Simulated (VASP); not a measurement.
A 63-atom supercell of InP (zinc blende) holds In vacancy in charge state +0. It is relaxed twice, with the total moment held at 1 and at 3 μB. Method: PBE GGA, VASP's PBE PAW potentials (set 64) (plane waves; VASP). Run with PREC = Normal, LREAL = Auto, ISYM = 0, EDIFF = 1E-5, 400 eV cut-off, 1×1×1 Γ-centred mesh, Gaussian smearing of 0.050 eV, potentials In P.

The supercell is sampled at Γ alone, which is coarse: total energies, pressure and levels can be off, energies of defects by several tenths of an eV.

Problem. Which spin state lies lower in this Γ-only calculation, and by how much?

Solution. The state with 3 μB lies lower here, by 0.05 eV. So small a difference is within the possible error of sampling at Γ alone, so a denser mesh is needed to settle the order.

The cell is a supercell with a defect, built from InP (zinc blende).
